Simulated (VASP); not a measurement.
A convergence study with VASP on HgSe (zinc blende): a few settings are varied, all else stays as given below, so the limit is that of these other settings. The cell's lengths are 1 % over those of the tabulated start and one atom is moved, so it is off equilibrium.

```xyz
2
Lattice="0.0000 3.0704 3.0704 3.0704 0.0000 3.0704 3.0704 3.0704 0.0000" Properties=species:S:1:pos:R:3 pbc="T T T"
Hg     0.0000     0.0000     0.0000
Se     1.5958     1.5352     1.5352
```

Level of theory: PBE GGA, VASP's PBE PAW potentials (set 64) (plane waves; VASP). The last row used: ADDGRID = .TRUE., 500 eV cut-off, 8×8×8 Γ-centred mesh, Gaussian smearing of 0.050 eV, potentials Hg Se.

```json
[
 {"setting": "ADDGRID = unset, ENCUT = 200, PREC = Low", "E (eV/atom)": "-1.9674", "pressure (GPa)": "-7.11", "plane waves": "388"},
 {"setting": "ADDGRID = unset, ENCUT = 200, PREC = Normal", "E (eV/atom)": "-1.9669", "pressure (GPa)": "-7.14", "plane waves": "388"},
 {"setting": "ADDGRID = .TRUE., ENCUT = 200, PREC = Normal", "E (eV/atom)": "-1.9669", "pressure (GPa)": "-7.13", "plane waves": "388"},
 {"setting": "ADDGRID = .TRUE., ENCUT = 200, PREC = Accurate", "E (eV/atom)": "-1.9659", "pressure (GPa)": "-7.16", "plane waves": "388"},
 {"setting": "ADDGRID = unset, ENCUT = 300, PREC = Low", "E (eV/atom)": "-2.0226", "pressure (GPa)": "2.88", "plane waves": "701"},
 {"setting": "ADDGRID = unset, ENCUT = 300, PREC = Normal", "E (eV/atom)": "-2.0221", "pressure (GPa)": "2.87", "plane waves": "701"},
 {"setting": "ADDGRID = .TRUE., ENCUT = 300, PREC = Normal", "E (eV/atom)": "-2.0221", "pressure (GPa)": "2.87", "plane waves": "701"},
 {"setting": "ADDGRID = .TRUE., ENCUT = 300, PREC = Accurate", "E (eV/atom)": "-2.0221", "pressure (GPa)": "2.87", "plane waves": "701"},
 {"setting": "ADDGRID = unset, ENCUT = 400, PREC = Low", "E (eV/atom)": "-2.0238", "pressure (GPa)": "3.17", "plane waves": "1067"},
 {"setting": "ADDGRID = unset, ENCUT = 400, PREC = Normal", "E (eV/atom)": "-2.0233", "pressure (GPa)": "3.16", "plane waves": "1067"},
 {"setting": "ADDGRID = .TRUE., ENCUT = 400, PREC = Normal", "E (eV/atom)": "-2.0233", "pressure (GPa)": "3.15", "plane waves": "1067"},
 {"setting": "ADDGRID = .TRUE., ENCUT = 400, PREC = Accurate", "E (eV/atom)": "-2.0233", "pressure (GPa)": "3.15", "plane waves": "1067"},
 {"setting": "ADDGRID = unset, ENCUT = 500, PREC = Low", "E (eV/atom)": "-2.0239", "pressure (GPa)": "3.20", "plane waves": "1480"},
 {"setting": "ADDGRID = unset, ENCUT = 500, PREC = Normal", "E (eV/atom)": "-2.0234", "pressure (GPa)": "3.18", "plane waves": "1480"},
 {"setting": "ADDGRID = .TRUE., ENCUT = 500, PREC = Normal", "E (eV/atom)": "-2.0234", "pressure (GPa)": "3.18", "plane waves": "1480"},
 {"setting": "ADDGRID = .TRUE., ENCUT = 500, PREC = Accurate", "E (eV/atom)": "-2.0234", "pressure (GPa)": "3.18", "plane waves": "1480"}
]
```

Left out are rungs that failed or repeat a setting and relaxations that didn't move; long series are thinned to 24 rows.

The compound is HgSe in the zinc blende structure. The cell was not relaxed at this level, it is distorted from the ideal structure.
